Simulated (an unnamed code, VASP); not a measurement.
# CdF2: VASP beside the unnamed code, part 2 of 3

One calculation is typed for both programs; each brings its own data sets. How far apart do they land? The cell is taken from a series of runs on this material, whose earlier steps may have relaxed, scaled, displaced or heated it; both programs get it as it stands.

VASP 6.6.1 and the unnamed code.

So far: Starting point; VASP: zone-centre phonons, PBE, pair 1.

## 3. The unnamed code: zone-centre phonons, PBE, pair 1

Level of this step: the unnamed code beside VASP: Kohn-Sham DFT, plane waves, PBE (unnamed code).

The unnamed code runs on its PAW soft_1 files.

The same cell, functional and mesh now go to the unnamed code, which takes its cutoff from its data sets.

input.yaml reads:

```yaml
crystal:
  lattice:
    - [3.6603448172, 0.0, 0.0]
    - [-1.8301724086, 3.0776229111, 0.0]
    - [0.0, 0.0, 27.6]
  atoms:
    - { symbol: Cd, position: [0.0, 0.0, 0.3623188406] }
    - { symbol: F, position: [0.3337825053, 0.6675650106, 0.3971461296] }
    - { symbol: F, position: [0.6662174947, 0.3324349894, 0.3274915516] }
  periodic: [true, true, false]
kpoints:
  mp_grid: { grid: [9, 9, 1] }
hamiltonian:
  xc: pbe
  pseudopotentials: { kind: paw, paw: { folder: soft_1 } }
scf:
  occupations: { method: fixed }
output:
  eigenvalues: true
phonons:
  method: dfpt
```

Command:

```console
> dft run input.yaml --threads 4 --pin off --max-ram 16384MiB --backend cpu --events-out ev --progress --plain --runs-dir out
```

Numbers of over 12 decimals in the logs are rounded to 6 here.

What it wrote:

```text
Warning: crystal.symmetry: narrowed to the stabiliser of the run's FFT grids — unitary ops 4 → 2. A phonons.method: dfpt run fills in the rows of the dynamical matrix that it does not solve by its symmetry operations, which is exact only for operations that map its FFT grids onto themselves: filled in by any other, the frequencies could depend on the order in which like atoms are typed, or, by more than the grids' own error, on where the crystal sits among the grids' points. Excluded: 2 operations. The run can therefore solve more perturbations, solve them on more k-points, or both, and cost more. [rest of the remark cut]
Engine: dft, aarch64-unknown-linux-gnu
Pseudopotentials: kind: paw
Pseudopotential: Cd, paw, valence charge 20, recommended cutoff 420 eV (normal), soft_1/Cd.paw
Pseudopotential: F, paw, valence charge 7, recommended cutoff 420 eV (normal), soft_1/F.paw
Functional definition: PBE
  parameter kappa = 0.804
  parameter beta = 0.066725
  exchange = pbe_x(kappa = kappa, mu = beta*pi^2/3)
  correlation = pbe_c(beta = beta)
Crystal: 3 atoms, lattice volume = 310.918 Å³
Basis set: ecut = 420 eV, 5965 PW (Γ), exchange–correlation on 60×60×384 points (8 copies of the dense FFT grid, shifted against one another)
Bands: 21, of which v1, the nominal top of the filled ones, is band 17 counted from 1 (16 counted from 0)
Symmetry: 4 space group operations
k-points: 25 of 81 (irreducible under 2 space group operations, time reversal used)
Non-local potential: Cd, projectors of the file, l = 0: 3, l = 1: 2, l = 2: 2, l = 3: 1
Non-local potential: F, projectors of the file, l = 0: 2, l = 1: 2, l = 2: 1
PAW form: soft (Blöchl's): semilocal exchange-correlation on the pseudo side does not see the compensation charge
PAW one-centre angular grid: Cd, 590 points (default); XC on 64 Gauss nodes
PAW one-centre angular grid: F, 110 points (default); XC on 64 Gauss nodes
Initial density: superposition of atomic densities (neutral atoms: chi_scale 0, normalization atom)
Initial wavefunctions: pseudopotential atomic-orbital guess
Functional: x = pbe(κ = 0.804, μ = 0.219515), c = pbe(β = 0.066725)
SCF iter   1: F=—  HF=-9873.938691 eV  |F-HF|=—  |Δ(HF+E_count)|=         —  Δρ=4.49e-2  dr2=6.29e0  ethr=3.10e-3  ⟨swp⟩=6.2  Hψ=2370  notcnv=0  defer=36
preconditioner: auto → none  [insulator: Δε(μ)=4.749 eV  Ē_g=15.034 eV  n_scr=16 (ndim 8)  ℏωp=10.7 eV  f_vac=0.827  ε∞_Penn≈1.5]
SCF iter   2: F=—  HF=-9872.595124 eV  |F-HF|=—  |Δ(HF+E_count)|=    1.34e0  Δρ=3.71e-2  dr2=2.09e0  ethr=3.10e-3  ⟨swp⟩=4.1  Hψ=1404  notcnv=0  defer=50
SCF iter   3: F=—  HF=-9872.043566 eV  |F-HF|=—  |Δ(HF+E_count)|=   5.52e-1  Δρ=6.72e-3  dr2=1.04e-1  ethr=3.10e-3  ⟨swp⟩=3.0  Hψ=1265  notcnv=0  defer=46
SCF iter   4: F=—  HF=-9872.023527 eV  |F-HF|=—  |Δ(HF+E_count)|=   2.00e-2  Δρ=1.70e-3  dr2=6.61e-3  ethr=3.06e-4  ⟨swp⟩=3.9  Hψ=1315  notcnv=0  defer=49
SCF iter   5: F=—  HF=-9872.021962 eV  |F-HF|=—  |Δ(HF+E_count)|=   1.56e-3  Δρ=2.92e-4  dr2=1.52e-4  ethr=1.94e-5  ⟨swp⟩=3.2  Hψ=1110  notcnv=0  defer=50
SCF iter   6: F=—  HF=-9872.021939 eV  |F-HF|=—  |Δ(HF+E_count)|=   2.31e-5  Δρ=1.31e-4  dr2=4.13e-5  ethr=4.46e-7  ⟨swp⟩=3.0  Hψ=1170  notcnv=0  defer=49
SCF iter   7: F=—  HF=-9872.021933 eV  |F-HF|=—  |Δ(HF+E_count)|=   5.76e-6  Δρ=4.15e-5  dr2=4.59e-6  ethr=1.21e-7  ⟨swp⟩=2.9  Hψ=1002  notcnv=0  defer=49
SCF iter   8: F=—  HF=-9872.021939 eV  |F-HF|=—  |Δ(HF+E_count)|=   5.81e-6  Δρ=4.80e-6  dr2=4.94e-8  ethr=1.35e-8  ⟨swp⟩=2.8  Hψ=1021  notcnv=0  defer=44
SCF iter   9: F=—  HF=-9872.022017 eV  |F-HF|=—  |Δ(HF+E_count)|=   7.74e-5  Δρ=5.51e-7  dr2=7.51e-10  ethr=1.45e-10  ⟨swp⟩=3.2  Hψ=1157  notcnv=0  defer=44
SCF iter  10: F=-9872.022017 eV  HF=-9872.022017 eV  |F-HF|=7.09e-11  |Δ(HF+E_count)|=  1.75e-10  Δρ=6.69e-8  dr2=9.04e-12  ethr=1.00e-12  ⟨swp⟩=18.7  Hψ=4681  notcnv=0
SCF 1 converged in 10 iterations: F = -9872.022017 eV  dr2 = 9.04e-12
  greatest PAW one-centre occupation: 1.000 electrons in one spin orbital (limit 2), on the Cd atom at site 0 (counted from 0), in its partial waves of l = 1
DFPT response loops at Γ: preconditioner auto → none (the input reference at scf.mixing.eps_inf says where Resta's filter doesn't serve); β = 0.50; Broyden in place of MSR1
SCF converged after 10 iterations
Free energy (F): -9872.022017 eV
Harris-Foulkes:  -9872.022017 eV  (|F-HF|=7.09e-11)
Internal energy: -9872.022017 eV  (E = F + TS)
E sigma→0 (E₀):  -9872.022017 eV
Fermi energy:    -8.685867 eV
--- Per-component energies (eV) ---
  E_band       = -991.111727
  E_kinetic    = 833.352195
  E_local      = -60382.166414  (includes V_loc(G=0)·N_el)
  E_nonlocal   = 297.793106
  E_hartree    = 29679.065906
  E_xc         = -308.780739
  E_vxc        = -391.106435  (∫ρ·V_xc dr)
  E_paw        = -4511.723757  (= ΣΔE_a)
  E_vpaw       = -707.117421  (= ΣTr[D̂ρ^β])
  E_aug_tail   = 0.001790  (compensation charges beyond the density's cutoff)
  E_ewald      = 24520.435896
  E_smearing   = -0.000000  (= −TS)
  E_closure    = -0.000000  (closes the sum)
  Σ components = -9872.022017   (vs F -9872.022017, Δ=0.00e0)
--- Band table (eV; the first three rows and the last of 25) ---
  k-point 0: bands = [... 13 lower, -9.7914, -9.4344, -8.7521, -8.6976, -4.8862, -1.5089 (-1.5089°), -0.0830, 0.2171]
  k-point 1: bands = [... 13 lower, -9.7628, -9.3884, -8.8388, -8.7769, -4.5449, -1.2852 (-1.2852°), 0.1002, 0.4186]
  k-point 2: bands = [... 13 lower, -9.9412, -9.2781, -9.1224, -8.8020, -3.6749, -0.6784 (-0.6784°), 0.6387, 1.0139]
  k-point 24: bands = [... 13 lower, -10.2160, -9.6404, -9.0410, -8.8449, -2.1419, 0.6189 (0.6189°), 1.6526, 2.4191]
  ° read free of the cell's end (the report's vacuum.weakly_bound_levels)
--- Phonons (Γ-DFPT): 9 representative perturbations + reference, on 25 of 81 k-points (Σ response iterations 36) ---
  ASR residual: 6.705e-5 → 0.000e0 eV/Å²; symmetrization residual: 5.102e-6 eV/Å²
  The last average, over the group as it would stand without the narrowing to the FFT grids, took up to 1.882e-6 eV/Å² of the zone centre's force constants
  ASR residual per site (eV/Å²): 3.89e-5 6.68e-5 6.71e-5
  Γ frequencies (cm⁻¹): 0.00 0.00 0.00 220.26 230.87 231.20 248.18 278.96 296.04
  non-analytic LO–TO correction: not included (Born effective charges unavailable; polar crystals: no LO–TO splitting at Γ)
```

It took 35 s on 4 threads of Arm Neoverse V2, shared host; peak memory 1 GiB.

## 4. Comparison

Known differences besides the potentials themselves: fixed occupations in the unnamed code, narrow Gaussian smearing in VASP; the unnamed code cuts the interaction across the vacuum, VASP repeats the sheet without a dipole correction; the data sets hold 34 valence electrons in the unnamed code (on its PAW soft_1 files) and 26 in VASP; the cutoff is 420 eV in the unnamed code and 600 eV in VASP. Total energies have different zeros and are not compared.

The two programs side by side:

```
             quantity  unnamed  VASP  difference
optical mode 1 (cm⁻¹)   220.3  226.7     -2.82 %
optical mode 2 (cm⁻¹)   230.9  239.8     -3.73 %
optical mode 3 (cm⁻¹)   231.2  243.5     -5.07 %
optical mode 4 (cm⁻¹)   248.2  259.5     -4.35 %
optical mode 5 (cm⁻¹)   279.0  280.2     -0.43 %
optical mode 6 (cm⁻¹)   296.0  295.4     +0.22 %
```

Modes are paired by rising frequency, not by their patterns, so a pair may set unlike modes beside each other; they are those without the splitting of longitudinal modes. Where the cell holds vacuum, a pressure given here is an average over it and none of the material.

## 5. VASP: zone-centre phonons, PBE, pair 2

Second derivatives magnify differences that forces hide, and they need a tight electronic threshold.

INCAR reads:

```
SYSTEM = CdF2
PREC = Accurate
ENCUT = 600
EDIFF = 1E-08
NELM = 120
ISMEAR = 0
SIGMA = 0.01
LREAL = .FALSE.
ALGO = Normal
GGA = PE
NBANDS = 19
LORBIT = 11
LWAVE = .FALSE.
LCHARG = .FALSE.
ISIF = 2
IBRION = 8
LASPH = .TRUE.
GGA_COMPAT = .FALSE.
EFERMI = MIDGAP
NELMDL = -8
KPAR = 2
```

POSCAR reads:

```
CdF2
1.0
    3.5537328323      0.0000000000      0.0000000000
   -1.7768664162      3.1699515984      0.0000000000
    0.0000000000      0.0000000000     27.6000000000
Cd F
1 2
Direct
    0.0000000000      0.0000000000      0.3623188406
    0.3331206600      0.6662413201      0.3971445855
    0.6668793400      0.3337586799      0.3274930957
```

KPOINTS reads:

```
Automatic mesh
0
Gamma
9 9 1
0 0 0
```

Potentials, in the order of the species: Cd and F (PBE family, release 64).

Command:

```console
> mpirun -np 2 vasp_std
```

What it wrote:

```text
[... set-up lines as in an earlier step ...]
 entering main loop
       N       E                     dE             d eps       ncg     rms          rms(c)
DAV:   1     0.264974216772E+03    0.26497E+03   -0.10324E+04   974   0.111E+03
DAV:   2     0.222954073933E+02   -0.24268E+03   -0.23344E+03  1367   0.266E+02
DAV:   3    -0.120759262136E+02   -0.34371E+02   -0.34299E+02  1066   0.117E+02
DAV:   4    -0.126265543458E+02   -0.55063E+00   -0.55029E+00  1136   0.174E+01
[...]
DAV:  28    -0.106718293542E+02   -0.13858E-07    0.10634E-10   959   0.593E-05    0.110E-05
DAV:  29    -0.106718293690E+02   -0.14818E-07    0.11494E-10   813   0.424E-05    0.332E-06
DAV:  30    -0.106718293719E+02   -0.28363E-08    0.15895E-10   921   0.158E-05
   1 F= -.10671829E+02 E0= -.10671829E+02  d E =0.000000E+00
 Linear response reoptimize wavefunctions to high precision
DAV:   1    -0.106718293723E+02   -0.41018E-09    0.15225E-10   806   0.122E-05
DAV:   2    -0.106718293722E+02    0.52751E-10    0.16080E-10   938   0.246E-06
 Linear response DOF=           6
 Linear response progress:
[...]
RMM:  10    -0.531023001888E+00   -0.16040E-06    0.33828E-10  1778   0.528E-05    0.120E-05
RMM:  11    -0.531022960988E+00    0.40900E-07    0.18668E-10  1780   0.451E-05    0.494E-06
RMM:  12    -0.531022959735E+00    0.12532E-08   -0.14855E-09  1801   0.290E-05    0.460E-06
 first order change of Fermi-energy   0.42280E+00
 force on displaced ion       2 direction 2 :   0.000  -3.411   0.287
 Linear response progress:
  Degree of freedom:   6/  6
       N       E                     dE             d eps       ncg     rms          rms(c)
RMM:   1    -0.564485976211E+00   -0.56449E+00    0.60622E-01  1898   0.459E+00
RMM:   2    -0.559630842227E+00    0.48551E-02   -0.84915E-03  1474   0.699E-01    0.159E-01
RMM:   3    -0.560546215233E+00   -0.91537E-03   -0.62731E-04  1674   0.167E-01    0.882E-02
RMM:   4    -0.561460747911E+00   -0.91453E-03   -0.22346E-04  1584   0.931E-02    0.160E-02
[...]
RMM:  17    -0.561360039727E+00    0.29079E-07    0.33876E-08  1867   0.130E-04    0.391E-06
RMM:  18    -0.561359966072E+00    0.73655E-07    0.45637E-08  1856   0.665E-05    0.350E-06
RMM:  19    -0.561359975296E+00   -0.92240E-08    0.10715E-08  1820   0.445E-05    0.140E-06
 first order change of Fermi-energy  -0.20630E+01
 force on displaced ion       2 direction 3 :  -0.000   0.280  -4.914
 Linear response finished
```

Hardware: 2 MPI ranks of AMD EPYC 9R45 (Zen 5), shared host.

From OUTCAR (step 5):

```text
  Total       -0.1198612     -0.6927795     -0.0083575      0.0000000     -0.0219200      0.0000000
  in kB       -0.6176505     -3.5699253     -0.0430667      0.0000000     -0.1129547      0.0000000
  external PRESSURE =      -1.4102142 kB  Pullay stress =       0.0000000 kB

 POSITION                                       TOTAL-FORCE (eV/Angst)
 -----------------------------------------------------------------------------------
      0.00000      0.00000     10.00000         0.000000      0.000000      0.000000
     -0.00000      2.11195     10.96119         0.000000     -0.011893      0.057673
      1.77687      1.05800      9.03881        -0.000000      0.011893     -0.057673
 -----------------------------------------------------------------------------------
    total drift:                                0.000014      0.000004      0.000038

[... 1 part as in an earlier step ...]

[... 1 further part left out ...]
```

## 6. The unnamed code: zone-centre phonons, PBE, pair 2

The same cell, functional and mesh now go to the unnamed code, which takes its cutoff from its data sets.

The cell is taken from a series of runs on this material, whose earlier steps may have relaxed, scaled, displaced or heated it; both programs get it as it stands.

input.yaml, the sections that differ from step 3:

```yaml
crystal:
  lattice:
    - [3.5537328323, 0.0, 0.0]
    - [-1.7768664162, 3.1699515984, 0.0]
    - [0.0, 0.0, 27.6]
  atoms:
    - { symbol: Cd, position: [0.0, 0.0, 0.3623188406] }
    - { symbol: F, position: [0.33312066, 0.6662413201, 0.3971445855] }
    - { symbol: F, position: [0.66687934, 0.3337586799, 0.3274930957] }
  periodic: [true, true, false]
# kpoints, hamiltonian, scf, output, phonons: as in step 3
```

Command:

```console
> dft run input.yaml --threads 4 --pin off --max-ram 16384MiB --backend cpu --events-out ev --progress --plain --runs-dir out
```

What it wrote:

```text
[...]
Crystal: 3 atoms, lattice volume = 310.918 Å³
Basis set: ecut = 420 eV, 5999 PW (Γ), exchange–correlation on 60×60×384 points (8 copies of the dense FFT grid, shifted against one another)
Bands: 21, of which v1, the nominal top of the filled ones, is band 17 counted from 1 (16 counted from 0)
Symmetry: 4 space group operations
[...]
k-point 24: bands = [... 13 lower, -10.2629, -9.5551, -9.0056, -8.9158, -2.0371, 0.7155 (0.7155°), 1.6176, 2.4475]
  ° read free of the cell's end (the report's vacuum.weakly_bound_levels)
[...]
ASR residual: 1.063e-4 → 0.000e0 eV/Å²; symmetrization residual: 6.665e-6 eV/Å²
[...]
ASR residual per site (eV/Å²): 1.92e-5 1.06e-4 1.06e-4
  Γ frequencies (cm⁻¹): 0.00 0.00 0.00 221.02 228.69 230.59 251.45 278.93 295.09
[...]
[key lines of the parts left out:]
SCF converged after 10 iterations
Free energy (F): -9872.022020 eV
Fermi energy:    -8.664200 eV
```

Run time: 34 s. Hardware: 4 threads of Arm Neoverse V2, shared host; peak memory 1 GiB.

## 7. Side by side

What differs besides the data sets and the points named for the pairs above, as far as they apply: the data sets hold 34 valence electrons in the unnamed code (on its PAW soft_1 files) and 26 in VASP. Total energies have different zeros and are not compared.

Both answers:

| quantity | unnamed code | VASP | difference |
| --- | --- | --- | --- |
| optical mode 1 (cm⁻¹) | 221.0 | 229.3 | -3.62 % |
| optical mode 2 (cm⁻¹) | 228.7 | 240.6 | -4.94 % |
| optical mode 3 (cm⁻¹) | 230.6 | 240.9 | -4.28 % |
| optical mode 4 (cm⁻¹) | 251.4 | 265.4 | -5.27 % |
| optical mode 5 (cm⁻¹) | 278.9 | 279.7 | -0.26 % |
| optical mode 6 (cm⁻¹) | 295.1 | 293.3 | +0.61 % |

Modes are paired by rising frequency, not by their patterns, so a pair may set unlike modes beside each other; they are those without the splitting of longitudinal modes. Where the cell holds vacuum, a pressure given here is an average over it and none of the material.

## 8. What the set-up changes

Further runs change the set-up of one program: the unnamed code's method, potentials or start, or VASP's data sets, cutoff or form of LDA. The table gives the unnamed code less VASP for each quantity, since a change that brings one quantity closer may part another.

| run | optical mode 1 (%) | optical mode 2 (%) | optical mode 3 (%) | optical mode 4 (%) | optical mode 5 (%) | optical mode 6 (%) |
| --- | --- | --- | --- | --- | --- | --- |
| as above | -3.6 | -4.9 | -4.3 | -5.3 | -0.26 | 0.61 |
| VASP with the data sets Cd_sv_GW and F | -0.71 | -0.96 | -1.1 | -1.2 | 0.47 | 1.7 |

## 9. The unnamed code: zone-centre phonons, PBE, pair 3

Second derivatives magnify differences that forces hide, and they need a tight electronic threshold.

The cell is taken from a series of runs on this material, whose earlier steps may have relaxed, scaled, displaced or heated it; both programs get it as it stands.

input.yaml, the sections that differ from step 6:

```yaml
crystal:
  lattice:
    - [3.624807489, 0.0, 0.0]
    - [-1.8124037445, 3.1391753693, 0.0]
    - [0.0, 0.0, 27.6]
  atoms:
    - { symbol: Cd, position: [0.0, 0.0, 0.3623188406] }
    - { symbol: F, position: [0.3333333333, 0.6666666667, 0.3967175907] }
    - { symbol: F, position: [0.6666666667, 0.3333333333, 0.3279200905] }
  periodic: [true, true, false]
# kpoints, hamiltonian, scf, output, phonons: as in step 6
```

What it wrote:

```text
[...]
Crystal: 3 atoms, lattice volume = 314.058 Å³
Basis set: ecut = 420 eV, 6033 PW (Γ), exchange–correlation on 50×50×384 points (8 copies of the dense FFT grid, shifted against one another)
Bands: 21, of which v1, the nominal top of the filled ones, is band 17 counted from 1 (16 counted from 0)
Symmetry: 12 space group operations
[...]
k-point 24: bands = [... 13 lower, -10.1852, -9.5357, -8.9873, -8.8389, -2.1025, 0.6323 (0.6323°), 1.6256, 2.4210]
  ° read free of the cell's end (the report's vacuum.weakly_bound_levels)
[...]
ASR residual: 1.005e-4 → 0.000e0 eV/Å²; symmetrization residual: 6.023e-6 eV/Å²
[...]
ASR residual per site (eV/Å²): 6.91e-5 1.00e-4 9.84e-5
  Γ frequencies (cm⁻¹): 0.00 0.00 0.00 225.07 225.07 237.36 237.36 275.48 288.94
[...]
[key lines of the parts left out:]
SCF converged after 10 iterations
Free energy (F): -9872.018928 eV
Fermi energy:    -8.672560 eV
```

It took 24 s on 4 threads of Arm Neoverse V2, shared host; peak memory 0.97 GiB.

(Continued in part 3 of 3.)

[Lines on the potential files, build, host, timing and source positions are cut from VASP's logs without a mark.]

[Logs are printed without paths, hosts, clocks, repeated set-up lines and the standing remarks that a program may print on its own settings, such as how far it seeks lower states.]

[Hosts, paths, dates, database ids (printed as entryN), source tags and the programs' standing remarks are cut or masked in the printed files.]

[VASP runs that did not converge can be left out without a line of their own.]
